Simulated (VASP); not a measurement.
# LaBi (P4/mmm) in VASP: relaxation of shape and atoms at fixed volume with PBE

Aim: the relaxation of shape and atoms at fixed volume of LaBi with PBE.

Everything below comes from runs of VASP 6.6.1. Logs are shortened: lines on timing, memory, paths and dates and some standing lists are left out, and cuts for length are marked.

## 1. The cell of the first run

Symmetry: P4/mmm, No. 123, tetragonal system. The conventional cell has a = 4.404 Å, b = 4.404 Å, c = 3.658 Å, α = 90.00°, β = 90.00°, γ = 90.00°. La (site symmetry 4/mmm) has 8 Bi at 3.61 Å and 6 La at 3.66 to 4.40 Å within 4.7 Å. Within 4.7 Å of Bi (site symmetry 4/mmm) lie 8 La at 3.61 Å and 6 Bi at 3.66 to 4.40 Å.

## 2. Relaxation of shape and atoms at fixed volume, PBE (35.48 Å³/atom)

The input, INCAR:

```
SYSTEM = LaBi
PREC     = Accurate       ! precision mode
ENCUT    = 500            ! plane-wave cutoff, eV
EDIFF    = 1E-7           ! SCF threshold, eV
ISMEAR   = 0              ! smearing method
SIGMA    = 0.1            ! smearing width, eV
LREAL    = .False.        ! projectors in reciprocal space
LASPH    = .True.         ! aspherical terms in the spheres
NELM     = 200            ! most SCF steps
ALGO     = Normal         ! electronic algorithm
ISIF     = 4              ! what is computed and relaxed
LWAVE    = .False.        ! write WAVECAR
LCHARG   = .False.        ! write CHGCAR
GGA      = PE             ! functional
IBRION   = 2              ! ionic algorithm
NSW      = 50             ! ionic steps
EDIFFG   = -0.01          ! ionic threshold
GGA_COMPAT= .False.      
NELMIN   = 4            
LMAXMIX  = 6              ! l up to which the mixer works
```

The input, KPOINTS:

```
Automatic mesh
0
Gamma
  10 10 12
  0 0 0
```

The input, POSCAR:

```
LaBi
1.0
    4.4041564315      0.0000000000      0.0000000000
    0.0000000000      4.4041564315      0.0000000000
    0.0000000000      0.0000000000      3.6582022208
La Bi
1 1
Direct
    0.0000000000      0.0000000000      0.0000000000
    0.5000000000      0.5000000000      0.5000000000
```

Potentials or basis: VASP PAW PBE potentials, release 64 (La, Bi_d).

Command:

```sh
cat potpaw_PBE.64/La/POTCAR potpaw_PBE.64/Bi_d/POTCAR > POTCAR
mpirun -np 1 vasp_std > vasp.out
```

OUTCAR:

```text
SYSTEM = LaBi
   PREC = Accurate
   ENCUT = 500
   EDIFF = 1E-7
   ISMEAR = 0
   LREAL = .False.
   LASPH = .True.
   NELM = 200
   ISIF = 4
   GGA = PE
   IBRION = 2
   NSW = 50
   EDIFFG = -0.01
   NELMIN = 4

 ion  position               nearest neighbor table
   1  0.000  0.000  0.000-   2 3.61   2 3.61   2 3.61   2 3.61   2 3.61   2 3.61   2 3.61   2 3.61

   2  0.500  0.500  0.500-   1 3.61   1 3.61   1 3.61   1 3.61   1 3.61   1 3.61   1 3.61   1 3.61

  LATTYP: Found a simple tetragonal cell.
 ALAT       =     4.4041564315
 C/A-ratio  =     0.8306249512

  Lattice vectors:

 A1 = (   4.4041564315,   0.0000000000,   0.0000000000)
 A2 = (   0.0000000000,   4.4041564315,   0.0000000000)
 A3 = (   0.0000000000,   0.0000000000,   3.6582022208)

Analysis of symmetry for initial positions (statically):
=====================================================================
 Subroutine PRICEL returns:
 Original cell was already a primitive cell.

 Routine SETGRP: Setting up the symmetry group for a
 simple tetragonal supercell.

 Subroutine GETGRP returns: Found 16 space group operations
 (whereof 16 operations were pure point group operations)
 out of a pool of 16 trial point group operations.

The static configuration has the point symmetry D_4h.

Analysis of symmetry for dynamics (positions and initial velocities):
=====================================================================
 Subroutine PRICEL returns:
 Original cell was already a primitive cell.

 Routine SETGRP: Setting up the symmetry group for a
 simple tetragonal supercell.

 Subroutine GETGRP returns: Found 16 space group operations
 (whereof 16 operations were pure point group operations)
 out of a pool of 16 trial point group operations.

The dynamic configuration has the point symmetry D_4h.

 Subroutine INISYM returns: Found 16 space group operations
 (whereof 16 operations are pure point group operations),
 and found     1 'primitive' translations

----------------------------------------------------------------------------------------

                                     Primitive cell

  volume of cell :      70.9567

  direct lattice vectors                    reciprocal lattice vectors
     4.404156431  0.000000000  0.000000000     0.227058238  0.000000000  0.000000000
     0.000000000  4.404156431  0.000000000     0.000000000  0.227058238  0.000000000
     0.000000000  0.000000000  3.658202221     0.000000000  0.000000000  0.273358316

  length of vectors
     4.404156431  4.404156431  3.658202221     0.227058238  0.227058238  0.273358316

  position of ions in fractional coordinates (direct lattice)
     0.000000000  0.000000000  0.000000000
     0.500000000  0.500000000  0.500000000

  ion indices of the primitive-cell ions
   primitive index   ion index
                 1           1
                 2           2

----------------------------------------------------------------------------------------

 KPOINTS: Automatic mesh

Automatic generation of k-mesh.
 Grid dimensions read from file:
 generate k-points for:   10   10   12

 Generating k-lattice:

  Cartesian coordinates                     Fractional coordinates (reciprocal lattice)
     0.022705824  0.000000000  0.000000000     0.100000000  0.000000000  0.000000000
     0.000000000  0.022705824  0.000000000     0.000000000  0.100000000  0.000000000
     0.000000000  0.000000000  0.022779860     0.000000000  0.000000000  0.083333333

  Length of vectors
     0.022705824  0.022705824  0.022779860

  Shift w.r.t. Gamma in fractional coordinates (k-lattice)
     0.000000000  0.000000000  0.000000000

 Subroutine IBZKPT returns following result:
 ===========================================

 Found    147 irreducible k-points:

 Following reciprocal coordinates:
            Coordinates               Weight
  0.000000  0.000000  0.000000      1.000000
  0.100000  0.000000  0.000000      4.000000
  0.200000  0.000000  0.000000      4.000000
  0.300000  0.000000  0.000000      4.000000
  0.400000  0.000000  0.000000      4.000000
  0.500000  0.000000  0.000000      2.000000
[... 16 lines left out ...]
  0.100000  0.000000  0.083333      8.000000
  0.200000  0.000000  0.083333      8.000000
 [... further k-points ...]
   k-points           NKPTS =    147   k-points in BZ     NKDIM =    147   number of bands    NBANDS=     17
   number of dos      NEDOS =    301   number of ions     NIONS =      2
   total plane-waves  NPLWV =  28672
   dimension x,y,z NGX =    32 NGY =   32 NGZ =   28
   dimension x,y,z NGXF=    64 NGYF=   64 NGZF=   56
   ions per type =               1   1
   NGX,Y,Z   is equivalent  to a cutoff of  12.08, 12.08, 12.72 a.u.
   NGXF,Y,Z  is equivalent  to a cutoff of  24.16, 24.16, 25.45 a.u.
 SYSTEM =  LaBi
   PREC   = accura    normal or accurate (medium, high low for compatibility)
   ISTART =      0    job   : 0-new  1-cont  2-samecut
   ICHARG =      2    charge: 1-file 2-atom 10-const
   ISPIN  =      1    spin polarized calculation?
   LNONCOLLINEAR =      F non collinear calculations
   LSORBIT =      F    spin-orbit coupling
   LASPH  =      T    aspherical Exc in radial PAW
   ENCUT  =  500.0 eV  36.75 Ry    6.06 a.u.   8.03  8.03  6.67*2*pi/ulx,y,z
   NELM   =    200;   NELMIN=  4; NELMDL= -5     # of ELM steps
   EDIFF  = 0.1E-06   stopping-criterion for ELM
   LREAL  =      F    real-space projection
   EDIFFG = -.1E-01   stopping-criterion for IOM
   NSW    =     50    number of steps for IOM
   IBRION =      2    ionic relax: 0-MD 1-quasi-New 2-CG
   NFREE  =      1    steps in history (QN), initial steepest desc. (CG)
   ISIF   =      4    stress and relaxation
   ISYM   =      2    0-nonsym 1-usesym 2-fastsym
   POTIM  = 0.5000    time-step for ionic-motion
   TEBEG  =    0.0;   TEEND  =   0.0 temperature during run
   PSTRESS=    0.0 pullay stress
   NELECT =      26.0000    total number of electrons
   NUPDOWN=      -1.0000    fix difference up-down
   EMIN   =  10.00;   EMAX   =-10.00  energy-range for DOS
   EFERMI =   0.00;   METHOD = LEGACY
   ISMEAR =     0;   SIGMA  =   0.10  broadening in eV -4-tet -1-fermi 0-gaus
   EFERMI_NEDOS =   21; number of points for ismear=-14 and -15
   IALGO  =     38    algorithm
   IMIX   =      4    mixing-type and parameters
     AMIX     =   0.40;   BMIX     =  1.00
     AMIX_MAG =   1.60;   BMIX_MAG =  1.00
  volume/ion in A,a.u.               =      35.48       239.42
  Fermi-wavevector in a.u.,A,eV,Ry     =   1.171480  2.213776 18.672165  1.372365
  Thomas-Fermi vector in A             =   2.307923
   LORBIT       =      0    0 simple, 1 ext, 2 COOP (PROOUT), +10 PAW based schemes
   GGA     = PE    functional components
   LHFCALC =     F    Hartree Fock is set to
   AEXX    =    0.0000 exact exchange contribution
   IVDW    =     0    specifies the selected vdW correction
   LEPSILON=     F    determine dielectric tensor
   LRPA    =     F    only Hartree local field effects (RPA)
 conjugate gradient relaxation of ions
 non-spin polarized calculation
 Gauss-broadening in eV      SIGMA  =   0.10
  energy-cutoff  :      500.00
  volume of cell :       70.96
 maximum number of plane-waves:      1832
   NGX = 17   NGY = 17   NGZ = 13

--------------------------------------- Ionic step        1  -------------------------------------------

 number of electron      25.9999989 magnetization

 Free energy of the ion-electron system (eV)
  ---------------------------------------------------
  ext. energy  EPLUGINS =         0.00000000
  ---------------------------------------------------
  free energy    TOTEN  =       -10.47087646 eV

  energy without entropy =      -10.46645405  energy(sigma->0) =      -10.46866525

------------------------ aborting loop because EDIFF is reached ----------------------------------------

  FORCE on cell =-STRESS in cart. coord.  units (eV):
  Direction    XX          YY          ZZ          XY          YZ          ZX
  --------------------------------------------------------------------------------------
  -------------------------------------------------------------------------------------
  Total       -1.6623576     -1.6623576     -1.5828414      0.0000000      0.0000000      0.0000000
  in kB      -37.5354697    -37.5354697    -35.7400210      0.0000000      0.0000000      0.0000000
  external PRESSURE =     -36.9369868 kB  Pullay stress =       0.0000000 kB

 VOLUME and BASIS-vectors are now :
 -----------------------------------------------------------------------------
  energy-cutoff  :      500.00
  volume of cell :       70.96
      direct lattice vectors                 reciprocal lattice vectors
     4.404156431  0.000000000  0.000000000     0.227058238  0.000000000  0.000000000
     0.000000000  4.404156431  0.000000000     0.000000000  0.227058238  0.000000000
     0.000000000  0.000000000  3.658202221     0.000000000  0.000000000  0.273358316
[... 37 lines left out ...]
 POSITION                                       TOTAL-FORCE (eV/Angst)
 -----------------------------------------------------------------------------------
      0.00000      0.00000      0.00000         0.000000      0.000000      0.000000
      2.20067      2.20067      1.83144         0.000000      0.000000      0.000000
 -----------------------------------------------------------------------------------
    total drift:                                0.000000     -0.000000     -0.000000

  FREE ENERGIE OF THE ION-ELECTRON SYSTEM (eV)
  ---------------------------------------------------
  free  energy   TOTEN  =       -10.4709497867 eV

  energy  without entropy=      -10.4664685664  energy(sigma->0) =      -10.46870918

--------------------------------------- Ionic step        3  -------------------------------------------

 number of electron      25.9999989 magnetization

 Free energy of the ion-electron system (eV)
  ---------------------------------------------------
  ext. energy  EPLUGINS =         0.00000000
  ---------------------------------------------------
  free energy    TOTEN  =       -10.47096837 eV

  energy without entropy =      -10.46644440  energy(sigma->0) =      -10.46870638

 E-fermi :   7.4698     XC(G=0):  -9.6652

 val. band max:        7.4505473053   @ k =   0.5000   0.3000   0.1667
 cond. band min:       7.4714407824   @ k =   0.5000   0.0000   0.5000
 fundamental gap:      0.0208934771
 Fermi energy:         7.4697974689

 k-point     1 :       0.0000    0.0000    0.0000
  band No.  band energies     occupation
      1     -25.8293      2.00000
      2     -14.7531      2.00000
      3     -14.6879      2.00000
      4     -14.6879      2.00000
      5     -14.6480      2.00000
      6     -14.6404      2.00000
[... 9 lines left out ...]
     16       8.8112      0.00000
     17       8.8112      0.00000
[... 441 lines left out ...]
 k-point    24 :       0.2000    0.0000    0.0833
  band No.  band energies     occupation
      1     -25.8205      2.00000
      2     -14.7456      2.00000
      3     -14.6918      2.00000
      4     -14.6900      2.00000
      5     -14.6509      2.00000
      6     -14.6365      2.00000
[... 9 lines left out ...]
     16       8.7953      0.00000
     17       8.8017      0.00000

 [... further k-points ...]

------------------------ aborting loop because EDIFF is reached ----------------------------------------

  FORCE on cell =-STRESS in cart. coord.  units (eV):
  Direction    XX          YY          ZZ          XY          YZ          ZX
  --------------------------------------------------------------------------------------
  -------------------------------------------------------------------------------------
  Total       -1.6363175     -1.6363175     -1.6351704      0.0000000      0.0000000      0.0000000
  in kB      -36.9474928    -36.9474928    -36.9215916      0.0000000      0.0000000      0.0000000
  external PRESSURE =     -36.9388591 kB  Pullay stress =       0.0000000 kB

 VOLUME and BASIS-vectors are now :
 -----------------------------------------------------------------------------
  energy-cutoff  :      500.00
  volume of cell :       70.96
      direct lattice vectors                 reciprocal lattice vectors
     4.399144971  0.000000000  0.000000000     0.227316901  0.000000000  0.000000000
     0.000000000  4.399144971  0.000000000     0.000000000  0.227316901  0.000000000
     0.000000000  0.000000000  3.666541740     0.000000000  0.000000000  0.272736565

 POSITION                                       TOTAL-FORCE (eV/Angst)
 -----------------------------------------------------------------------------------
      0.00000      0.00000      0.00000         0.000000      0.000000      0.000000
      2.19957      2.19957      1.83327         0.000000      0.000000      0.000000
 -----------------------------------------------------------------------------------
    total drift:                                0.000000     -0.000000     -0.000000

  FREE ENERGIE OF THE ION-ELECTRON SYSTEM (eV)
  ---------------------------------------------------
  free  energy   TOTEN  =       -10.4709683697 eV

  energy  without entropy=      -10.4664443975  energy(sigma->0) =      -10.46870638

 reached required accuracy - stopping structural energy minimisation
```

Run time: 3.3 min. Hardware: 1 thread of Intel Xeon 8259CL, shared host; peak memory 0.35 GiB.

Results:

- Free energy: -10.4710 eV
- Energy gained by relaxing: 0.0 meV/atom
- Ionic steps: 3
- Pressure after relaxing: -3.7 GPa
- Band gap on the k mesh: zero (bands 13 and 14 overlap by 0.50 eV)

Final structure:
```xyz
2
Lattice="4.3991 0.0000 0.0000 0.0000 4.3991 0.0000 0.0000 0.0000 3.6665" Properties=species:S:1:pos:R:3 pbc="T T T"
La    0.0000    0.0000    0.0000
Bi    2.1996    2.1996    1.8333
```

Caveat: spin-orbit coupling is left out, which moves the levels of the heavy elements.

The gap in the log of VASP goes by the Fermi energy; the results here count the filled bands.